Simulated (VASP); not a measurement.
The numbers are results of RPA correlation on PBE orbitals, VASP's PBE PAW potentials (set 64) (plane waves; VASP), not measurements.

Input for VASP

INCAR:
```
LASPH = .TRUE.   ! aspherical one-centre terms
NBANDS = 869
NOMEGA = 16
ENCUTGW = 300
LCHARG = .FALSE.
LREAL = .FALSE.   ! projection in real space or not
PREC = Normal
ALGO = ACFDT
LWAVE = .FALSE.
GGA = PE
SIGMA = 0.1   ! width (eV)
ISMEAR = -1
ENCUT = 500
SYSTEM = C
```

File KPOINTS:
```
Automatic mesh
0
Gamma
6 6 2
0 0 0
```

### POSCAR
```
C
2.460
  0.5000000000  -0.8660252033   0.0000000000
  0.5000000000   0.8660252033   0.0000000000
  0.0000000000   0.0000000000   2.5639837398
C
4
Direct
  0.0000000000   0.0000000000   0.2500000000
  0.0000000000   0.0000000000   0.7500000000
  0.3333330000   0.6666670000   0.2500000000
  0.6666670000   0.3333330000   0.7500000000
```

POTCAR, in this order: C_GW_new (PBE.64 set). Program: vasp_std. Read from the step before: WAVECAR (no WAVEDER was found, which VASP accepts for metals).

The resulting files:

OSZICAR:
```
energies w=
    0.000    0.007    0.000    0.024    0.000    0.047    0.000    0.085
    0.000    0.148    0.000    0.261    0.000    0.469    0.000    0.858
    0.000    1.609    0.000    3.107    0.000    6.205    0.000   12.885
    0.000   28.051    0.000   64.762    0.000  162.091    0.000  483.070
NQ=   1    0.0000    0.0000    0.0000,
 performed       7788000 updates of chi_q(r,r)
NQ=   2    0.1667   -0.0000    0.0000,
 performed      15574000 updates of chi_q(r,r)
NQ=   3    0.3333    0.0000    0.0000,
 performed      23362000 updates of chi_q(r,r)
NQ=   4    0.5000    0.0000    0.0000,
 performed      31152000 updates of chi_q(r,r)
NQ=   5    0.1667    0.1667    0.0000,
 performed      38941000 updates of chi_q(r,r)
NQ=   6    0.3333    0.1667    0.0000,
 performed      46729000 updates of chi_q(r,r)
NQ=   7    0.3333    0.3333    0.0000,
 performed      54518000 updates of chi_q(r,r)
NQ=   8    0.0000    0.0000    0.5000,
 performed      62306000 updates of chi_q(r,r)
NQ=   9    0.1667   -0.0000    0.5000,
 performed      70092000 updates of chi_q(r,r)
NQ=  10    0.3333    0.0000    0.5000,
 performed      77880000 updates of chi_q(r,r)
NQ=  11    0.5000    0.0000    0.5000,
 performed      85670000 updates of chi_q(r,r)
NQ=  12    0.1667    0.1667    0.5000,
 performed      93459000 updates of chi_q(r,r)
NQ=  13    0.3333    0.1667    0.5000,
 performed     101247000 updates of chi_q(r,r)
NQ=  14    0.3333    0.3333    0.5000,
 performed     109036000 updates of chi_q(r,r)
```

### OUTCAR
```


      cutoff energy     smooth cutoff   RPA   correlation   Hartree contr. to MP2
---------------------------------------------------------------------------------
            300.000           240.000      -26.4188779108      -41.4643680597
            285.714           228.571      -26.3146332299      -41.3520881119
            272.109           217.687      -26.2010831321      -41.2292538165
            259.151           207.321      -26.0776809185      -41.0952056471
            246.811           197.449      -25.9442822082      -40.9497634660
            235.058           188.046      -25.7998484358      -40.7916866489
            223.865           179.092      -25.6446731972      -40.6211355260
            213.204           170.564      -25.4768262376      -40.4358597643
  linear regression
  converged value                          -27.8311485930      -43.0081893002
```
(Selected blocks of OUTCAR.)

The mesh is coarse, so the correlation energy is not converged in k-points.

The compound is C in the graphite structure. This cell is one point of a scan of the layer spacing, with c at 0.94 of its reference value and a held at 2.46 Å. The k-mesh is coarse (spacing up to 0.50 per Å, 2π included), so the numbers may not be converged in it.
